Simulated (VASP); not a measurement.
VASP runs on IrO$_{2}$ share one base input (PBE GGA, plane waves, VASP's PBE PAW potentials (set 64)) and change the settings named in each case.

### POSCAR
```
IrO2
2.6530490
  1.0000000000   0.0000000000   0.0000000000
 -0.5000001885   0.8660254673   0.0000000000
  0.0000000000   0.0000000000   6.2298936054
Ir O
1 2
Cartesian
  0.5000004372   0.2886748671   3.1149468027
 -0.0000006256   0.5773506002   2.6384720800
 -0.0000006256   0.5773506002   3.5914215254
```

### KPOINTS
```
Automatic mesh
0
Gamma
14 14 1
0 0 0
```

### INCAR
```
ALGO  =  Normal
EDIFF  =  1E-6
ENCUT  =  400
GGA  =  PE
ISIF  =  2
ISMEAR  =  0
LASPH  =  .TRUE.
LCHARG  =  .FALSE.
LMAXMIX  =  6
LREAL  =  .FALSE.
LWAVE  =  .FALSE.
NELM  =  100
PREC  =  Accurate
SIGMA  =  0.05
SYSTEM  =  IrO2
```

POTCAR, in this order: Ir O (PBE.64 set). Program: vasp_std.

```csv
change,E(σ→0) (eV/atom),−TS (eV)
base run,-5.5059,-0.0050
GGA = PS,-6.1072,-0.0046
"GGA_COMPAT = .FALSE., LNONCOLLINEAR = .TRUE., LSORBIT = .TRUE., MAGMOM = 0.0 0.0 0.0 0.0 0.0 0.0 0.0 0.0 0.0, program vasp_ncl",-5.7211,-0.0049
KPOINTS 5×5×1 Γ-centred mesh,-5.4925,-0.0143
```
 Energies of different potentials or functionals have different zeros.  The cell holds a wide vacuum, so values per volume refer to the whole cell. Unless said otherwise, spin-orbit coupling is left out, though it shifts the bands of the heavy elements here.

Left out are runs that ran out of time, are held back, or changed the cell or the kind of run, fixed moments of cells without a moment, rows past the twelfth, gaps on odd meshes, pressures of charged cells and columns that move by less than the noise.

The cell is a hypothetical single trigonal-prismatic IrO$_{2}$ sheet with vacuum, not a cut of the rutile crystal. It is held at its generated geometry, which is under large in-plane stress. The runs without spin-orbit coupling are not spin-polarised, and the one with it starts from zero moments, so magnetic states weren't tried.
